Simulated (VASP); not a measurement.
Level of theory: PBE GGA, VASP's PBE PAW potentials (set 64) (plane waves; VASP).

A VASP calculation is set up with these files.

### POSCAR
```
Be
1
    2.2647800000     0.0000000000     0.0000000000
   -1.1323900000     1.9613570000     0.0000000000
    0.0000000000     0.0000000000     3.5741000000
Be
2
Direct
  0.3327900000   0.6698070000   0.7503390000
  0.6672100000   0.3301930000   0.2496610000
```

**KPOINTS**
```
kpoints
0
G
 13 13 8
0 0 0
```

### INCAR
```
SYSTEM = Be
PREC = Accurate
ENCUT = 300
EDIFF = 1E-6
NELM = 100
ALGO = Normal
LREAL = .FALSE.
LASPH = .TRUE.
ISMEAR = 0
SIGMA = 0.272
GGA = PE
LWAVE = .FALSE.
LCHARG = .FALSE.
ISIF = 2
```

POTCAR, in this order: Be (PBE.64 set). Program: vasp_std.

The run wrote:

OSZICAR:
```
       N       E                     dE             d eps       ncg     rms          rms(c)
DAV:   1    -0.498990249126E+01   -0.49899E+01   -0.13145E+03  8592   0.352E+02
DAV:   2    -0.758173134343E+01   -0.25918E+01   -0.24681E+01 12420   0.387E+01
DAV:   3    -0.759355497553E+01   -0.11824E-01   -0.11815E-01 10134   0.260E+00
DAV:   4    -0.759356223133E+01   -0.72558E-05   -0.72564E-05 12102   0.618E-02
DAV:   5    -0.759356223435E+01   -0.30258E-08   -0.31432E-08  9972   0.689E-04    0.120E+00
DAV:   6    -0.754753004795E+01    0.46032E-01   -0.58532E-03  9108   0.101E+00    0.732E-01
DAV:   7    -0.752902760409E+01    0.18502E-01   -0.63914E-03  9030   0.105E+00    0.274E-02
DAV:   8    -0.752900754742E+01    0.20057E-04   -0.15849E-05 11700   0.378E-02    0.929E-03
DAV:   9    -0.752900578208E+01    0.17653E-05   -0.14897E-06 10014   0.137E-02    0.250E-03
DAV:  10    -0.752900640338E+01   -0.62130E-06   -0.25323E-07  6210   0.498E-03
   1 F= -.75290064E+01 E0= -.75260979E+01  d E =-.581694E-02
```

OUTCAR:
```
------------------------ aborting loop because EDIFF is reached ----------------------------------------
  FORCE on cell =-STRESS in cart. coord.  units (eV):
  Direction    XX          YY          ZZ          XY          YZ          ZX
  --------------------------------------------------------------------------------------
  Total        0.0495905      0.1060653     -0.2135643      0.0222802      0.0004007     -0.0003009
  in kB        5.0044866     10.7037120    -21.5521096      2.2484330      0.0404400     -0.0303674
  external PRESSURE =      -1.9479703 kB  Pullay stress =       0.0000000 kB
  volume of cell :       15.88
      direct lattice vectors                 reciprocal lattice vectors
     2.264780000  0.000000000  0.000000000     0.441543991  0.254925544  0.000000000
    -1.132390000  1.961357000  0.000000000     0.000000000  0.509851088  0.000000000
     0.000000000  0.000000000  3.574100000     0.000000000  0.000000000  0.279790717
 POSITION                                       TOTAL-FORCE (eV/Angst)
 -----------------------------------------------------------------------------------
     -0.00479      1.31373      2.68179         0.033220     -0.044202     -0.018906
      1.13718      0.64763      0.89231        -0.033220      0.044202      0.018906
 -----------------------------------------------------------------------------------
    total drift:                                0.000000     -0.000000      0.000000
  FREE ENERGIE OF THE ION-ELECTRON SYSTEM (eV)
  ---------------------------------------------------
  free  energy   TOTEN  =        -7.5290064034 eV

  energy  without entropy=       -7.5231894636  energy(sigma->0) =       -7.52609793
```
(Selected blocks of OUTCAR.)

At this cut-off the stress carries a Pulay error, which pulls relaxed volumes low.

The structure comes from a computed database's Be entry; how it stands against other phases isn't given here. The cell was not relaxed at this level, atoms are displaced from their ideal sites.
